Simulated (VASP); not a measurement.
Computed with r2SCAN meta-GGA, VASP's PBE PAW potentials (set 64) (plane waves; VASP).

VASP ran on this input.

INCAR:
```
SYSTEM = Si(110) slab
PREC = Normal; ENCUT = 400; LREAL = F
LASPH = T
EDIFF = 1E-5; NELM = 100; NELMIN = 4
ALGO = Normal; LMIXTAU = T
ISMEAR = 1; SIGMA = 0.1
METAGGA = R2SCAN
IBRION = 2; NSW = 50; ISIF = 2
EDIFFG = -0.03
LWAVE = T; LCHARG = F
DIPOL = 0.5 0.5 0.5
LDIPOL = T; IDIPOL = 3
```

**KPOINTS**
```
K-points
0
G
 5 7 1
0 0 0
```

POSCAR:
```
Si(110) slab
1
    5.4397818909     0.0000000000     0.0000000000
    0.0000000000     3.8465067347     0.0000000000
   -0.0000000000    -0.0000000000    26.5637751046
Si
12
Direct
  0.1250000000   0.0000000000   0.6810030000
  0.3750000000   0.5000000000   0.6810030000
  0.6250000000   0.5000000000   0.6086020000
  0.8750000000   0.0000000000   0.6086020000
  0.1250000000   0.0000000000   0.5362010000
  0.3750000000   0.5000000000   0.5362010000
  0.6250000000   0.5000000000   0.4637990000
  0.8750000000   0.0000000000   0.4637990000
  0.1250000000   0.0000000000   0.3913980000
  0.3750000000   0.5000000000   0.3913980000
  0.6250000000   0.5000000000   0.3189970000
  0.8750000000   0.0000000000   0.3189970000
```

POTCAR, in this order: Si (PBE.64 set). Program: vasp_std.

Output

File OSZICAR:
```
...
DAV:   5    -0.100164195364E+03   -0.26519E-03   -0.15387E-04   863   0.727E-02    0.129E-02
DAV:   6    -0.100164226291E+03   -0.30927E-04   -0.77617E-05   800   0.602E-02    0.871E-03
DAV:   7    -0.100164267160E+03   -0.40868E-04   -0.73603E-05   772   0.635E-02    0.327E-03
DAV:   8    -0.100164309185E+03   -0.42025E-04   -0.19085E-05   630   0.306E-02    0.118E-03
DAV:   9    -0.100164312061E+03   -0.28758E-05   -0.46466E-06   549   0.170E-02
   8 F= -.10016431E+03 E0= -.10016557E+03  d E =-.115472E-01
       N       E                     dE             d eps       ncg     rms          rms(c)
DAV:   1    -0.100165122783E+03   -0.81360E-03   -0.14114E-01   758   0.158E+00    0.141E-01
DAV:   2    -0.100165461663E+03   -0.33888E-03   -0.86530E-03   994   0.438E-01    0.690E-02
DAV:   3    -0.100165855450E+03   -0.39379E-03   -0.33016E-04   941   0.113E-01    0.483E-02
DAV:   4    -0.100166284004E+03   -0.42855E-03   -0.28995E-04   833   0.914E-02    0.135E-02
DAV:   5    -0.100166422178E+03   -0.13817E-03   -0.73805E-05   870   0.493E-02    0.818E-03
DAV:   6    -0.100166445303E+03   -0.23126E-04   -0.26672E-05   646   0.343E-02    0.512E-03
DAV:   7    -0.100166456745E+03   -0.11442E-04   -0.27803E-05   618   0.343E-02    0.165E-03
DAV:   8    -0.100166477081E+03   -0.20336E-04   -0.72255E-06   566   0.189E-02    0.699E-04
DAV:   9    -0.100166480449E+03   -0.33683E-05   -0.29747E-06   491   0.146E-02
   9 F= -.10016648E+03 E0= -.10016768E+03  d E =-.137156E-01
       N       E                     dE             d eps       ncg     rms          rms(c)
DAV:   1    -0.100172777983E+03   -0.63009E-02   -0.13391E-01   744   0.150E+00    0.126E-01
DAV:   2    -0.100172577921E+03    0.20006E-03   -0.77368E-03   948   0.424E-01    0.655E-02
DAV:   3    -0.100173378755E+03   -0.80083E-03   -0.37611E-04   940   0.116E-01    0.485E-02
DAV:   4    -0.100173830211E+03   -0.45146E-03   -0.20285E-04   840   0.768E-02    0.165E-02
DAV:   5    -0.100174053594E+03   -0.22338E-03   -0.14113E-04   814   0.625E-02    0.772E-03
DAV:   6    -0.100174093499E+03   -0.39904E-04   -0.44143E-05   784   0.428E-02    0.627E-03
DAV:   7    -0.100174126480E+03   -0.32981E-04   -0.19652E-05   594   0.322E-02    0.256E-03
DAV:   8    -0.100174132840E+03   -0.63600E-05   -0.70572E-06   566   0.174E-02
  10 F= -.10017413E+03 E0= -.10017533E+03  d E =-.765239E-02
       N       E                     dE             d eps       ncg     rms          rms(c)
DAV:   1    -0.100178266571E+03   -0.41401E-02   -0.12085E+00   744   0.451E+00    0.376E-01
DAV:   2    -0.100183183611E+03   -0.49170E-02   -0.66549E-02   969   0.124E+00    0.195E-01
DAV:   3    -0.100187609960E+03   -0.44263E-02   -0.29299E-03   963   0.324E-01    0.141E-01
DAV:   4    -0.100189359207E+03   -0.17492E-02   -0.12771E-03   876   0.187E-01    0.461E-02
DAV:   5    -0.100190725771E+03   -0.13666E-02   -0.92848E-04   765   0.172E-01    0.229E-02
DAV:   6    -0.100190879418E+03   -0.15365E-03   -0.25626E-04   800   0.104E-01    0.183E-02
DAV:   7    -0.100190929115E+03   -0.49697E-04   -0.17245E-04   765   0.892E-02    0.751E-03
DAV:   8    -0.100190948989E+03   -0.19874E-04   -0.66655E-05   786   0.545E-02    0.212E-03
DAV:   9    -0.100190971133E+03   -0.22145E-04   -0.29977E-05   598   0.511E-02    0.181E-03
DAV:  10    -0.100191014596E+03   -0.43463E-04   -0.23204E-05   582   0.403E-02    0.113E-03
DAV:  11    -0.100191074163E+03   -0.59567E-04   -0.15521E-05   608   0.279E-02    0.735E-04
DAV:  12    -0.100191075170E+03   -0.10068E-05   -0.37778E-06   521   0.161E-02
  11 F= -.10019108E+03 E0= -.10019229E+03  d E =-.245947E-01
       N       E                     dE             d eps       ncg     rms          rms(c)
DAV:   1    -0.100145054587E+03    0.46020E-01   -0.48494E+00   744   0.902E+00    0.763E-01
DAV:   2    -0.100176191499E+03   -0.31137E-01   -0.26380E-01   961   0.248E+00    0.386E-01
DAV:   3    -0.100187718183E+03   -0.11527E-01   -0.10800E-02   976   0.618E-01    0.265E-01
DAV:   4    -0.100192256290E+03   -0.45381E-02   -0.47322E-03   902   0.356E-01    0.797E-02
DAV:   5    -0.100195682183E+03   -0.34259E-02   -0.26805E-03   772   0.302E-01    0.463E-02
DAV:   6    -0.100196058982E+03   -0.37680E-03   -0.81494E-04   786   0.181E-01    0.331E-02
DAV:   7    -0.100196071168E+03   -0.12186E-04   -0.82086E-04   772   0.187E-01    0.117E-02
DAV:   8    -0.100196285921E+03   -0.21475E-03   -0.22408E-04   800   0.104E-01    0.384E-03
DAV:   9    -0.100196382231E+03   -0.96310E-04   -0.52268E-05   740   0.654E-02    0.324E-03
DAV:  10    -0.100196375939E+03    0.62918E-05   -0.90311E-05   772   0.727E-02
  12 F= -.10019638E+03 E0= -.10019766E+03  d E =-.298955E-01
       N       E                     dE             d eps       ncg     rms          rms(c)
DAV:   1    -0.100192061276E+03    0.43210E-02   -0.61074E-01   744   0.322E+00    0.286E-01
DAV:   2    -0.100202452716E+03   -0.10391E-01   -0.41479E-02   898   0.103E+00    0.144E-01
DAV:   3    -0.100200406789E+03    0.20459E-02   -0.33596E-03   852   0.410E-01    0.112E-01
DAV:   4    -0.100198103543E+03    0.23032E-02   -0.44307E-03   744   0.471E-01    0.348E-02
DAV:   5    -0.100199056999E+03   -0.95346E-03   -0.16650E-03   744   0.297E-01    0.190E-02
DAV:   6    -0.100199251897E+03   -0.19490E-03   -0.85965E-04   744   0.243E-01    0.167E-02
DAV:   7    -0.100199257385E+03   -0.54879E-05   -0.23135E-04   800   0.123E-01    0.677E-03
DAV:   8    -0.100199270906E+03   -0.13521E-04   -0.17607E-04   751   0.110E-01    0.277E-03
DAV:   9    -0.100199245500E+03    0.25406E-04   -0.50105E-05   682   0.625E-02    0.185E-03
DAV:  10    -0.100199301196E+03   -0.55696E-04   -0.68282E-05   736   0.668E-02    0.115E-03
DAV:  11    -0.100199317265E+03   -0.16069E-04   -0.12544E-05   608   0.314E-02    0.738E-04
DAV:  12    -0.100199312085E+03    0.51809E-05   -0.57675E-06   530   0.204E-02
  13 F= -.10019931E+03 E0= -.10020057E+03  d E =-.328316E-01
       N       E                     dE             d eps       ncg     rms          rms(c)
DAV:   1    -0.100200795533E+03   -0.14783E-02   -0.70645E-01   744   0.354E+00    0.310E-01
DAV:   2    -0.100203299687E+03   -0.25042E-02   -0.38869E-02  1000   0.943E-01    0.152E-01
DAV:   3    -0.100206079199E+03   -0.27795E-02   -0.18849E-03   960   0.252E-01    0.100E-01
DAV:   4    -0.100207083370E+03   -0.10042E-02   -0.78469E-04   899   0.140E-01    0.350E-02
DAV:   5    -0.100207835529E+03   -0.75216E-03   -0.40937E-04   793   0.111E-01    0.170E-02
DAV:   6    -0.100207971947E+03   -0.13642E-03   -0.12618E-04   828   0.672E-02    0.117E-02
DAV:   7    -0.100207996970E+03   -0.25022E-04   -0.11540E-04   779   0.705E-02    0.470E-03
DAV:   8    -0.100208058463E+03   -0.61494E-04   -0.33633E-05   676   0.379E-02    0.166E-03
DAV:   9    -0.100208063858E+03   -0.53949E-05   -0.12439E-05   607   0.284E-02
  14 F= -.10020806E+03 E0= -.10020973E+03  d E =-.875177E-02
       N       E                     dE             d eps       ncg     rms          rms(c)
DAV:   1    -0.100208109311E+03   -0.50847E-04   -0.31299E-03   758   0.237E-01    0.206E-02
DAV:   2    -0.100208112480E+03   -0.31694E-05   -0.22086E-04   855   0.771E-02    0.102E-02
DAV:   3    -0.100208132356E+03   -0.19876E-04   -0.13744E-05   705   0.266E-02    0.629E-03
DAV:   4    -0.100208139355E+03   -0.69994E-05   -0.19413E-05   587   0.294E-02
  15 F= -.10020814E+03 E0= -.10020982E+03  d E =-.882727E-02
       N       E                     dE             d eps       ncg     rms          rms(c)
DAV:   1    -0.100208442115E+03   -0.30976E-03   -0.11551E-02   814   0.478E-01    0.470E-02
DAV:   2    -0.100208505566E+03   -0.63450E-04   -0.76802E-04  1003   0.125E-01    0.218E-02
DAV:   3    -0.100208528110E+03   -0.22544E-04   -0.51239E-05   845   0.407E-02    0.131E-02
DAV:   4    -0.100208525443E+03    0.26673E-05   -0.47167E-05   660   0.410E-02
  16 F= -.10020853E+03 E0= -.10021023E+03  d E =-.386088E-03
```

### OUTCAR
```
------------------------ aborting loop because EDIFF is reached ----------------------------------------
  FORCE on cell =-STRESS in cart. coord.  units (eV):
  Direction    XX          YY          ZZ          XY          YZ          ZX
  --------------------------------------------------------------------------------------
  Total        7.7022663      3.2610263     -0.1959631      0.0000000      0.0000000      0.0000000
  in kB       22.2019608      9.3999838     -0.5648682      0.0000000      0.0000000      0.0000000
  external PRESSURE =      10.3456921 kB  Pullay stress =       0.0000000 kB
  volume of cell :      555.82
      direct lattice vectors                 reciprocal lattice vectors
     5.439781891  0.000000000  0.000000000     0.183830900  0.000000000  0.000000000
     0.000000000  3.846506735  0.000000000     0.000000000  0.259976147  0.000000000
     0.000000000  0.000000000 26.563775105     0.000000000  0.000000000  0.037645252
 POSITION                                       TOTAL-FORCE (eV/Angst)
 -----------------------------------------------------------------------------------
      0.77439      0.00000     17.86745        -0.002836     -0.000000     -0.022743
      1.94550      1.92325     17.86745         0.002836     -0.000000     -0.022743
      3.44089      1.92325     16.14223        -0.010094     -0.000000      0.014465
      4.71879      0.00000     16.14223         0.010094      0.000000      0.014465
      0.68739      0.00000     14.24276         0.000616     -0.000000      0.019648
      2.03250      1.92325     14.24276        -0.000616      0.000000      0.019648
      3.40728      1.92325     12.32102         0.000616     -0.000000     -0.019648
      4.75239      0.00000     12.32102        -0.000616      0.000000     -0.019648
      0.72099      3.84651     10.42155        -0.010094     -0.000000     -0.014465
      1.99890      1.92325     10.42155         0.010094     -0.000000     -0.014465
      3.49428      1.92325      8.69632        -0.002836     -0.000000      0.022743
      4.66539      0.00000      8.69632         0.002836      0.000000      0.022743
 -----------------------------------------------------------------------------------
    total drift:                               -0.000000     -0.000000      0.000000
  FREE ENERGIE OF THE ION-ELECTRON SYSTEM (eV)
  ---------------------------------------------------
  free  energy   TOTEN  =      -100.2085254427 eV

  energy  without entropy=     -100.2136379087  energy(sigma->0) =     -100.21022960

 reached required accuracy - stopping structural energy minimisation
```
(Selected blocks of OUTCAR.)

### CONTCAR
```
Si(110) slab
   1.00000000000000
     5.4397818909000000    0.0000000000000000    0.0000000000000000
     0.0000000000000000    3.8465067347000002    0.0000000000000000
     0.0000000000000000    0.0000000000000000   26.5637751046000012
  Si
    12
Direct
     0.1423571560869134    0.0000000000000000    0.6726247248105098
     0.3576428439130865    0.5000000000000000    0.6726247248105098
     0.6325410199558167    0.5000000000000000    0.6076783059991105
     0.8674589800441833    0.0000000000000000    0.6076783059991105
     0.1263635159917134    0.0000000000000000    0.5361722552479526
     0.3736364840082866    0.5000000000000000    0.5361722552479526
     0.6263635159917136    0.5000000000000000    0.4638277447520473
     0.8736364840082864    0.0000000000000000    0.4638277447520473
     0.1325410199558167    1.0000000000000000    0.3923216940008893
     0.3674589800441832    0.5000000000000000    0.3923216940008893
     0.6423571560869134    0.5000000000000000    0.3273752751894902
     0.8576428439130866    0.0000000000000000    0.3273752751894902
```

The cell is a thin slab with vacuum, built from Si (diamond): (110) face. It is the unreconstructed 1×1 surface, and the relaxation kept the starting symmetry: the two atoms of each layer stay at the same height, so the surface chains can't buckle. The real surface reconstructs in a larger cell.
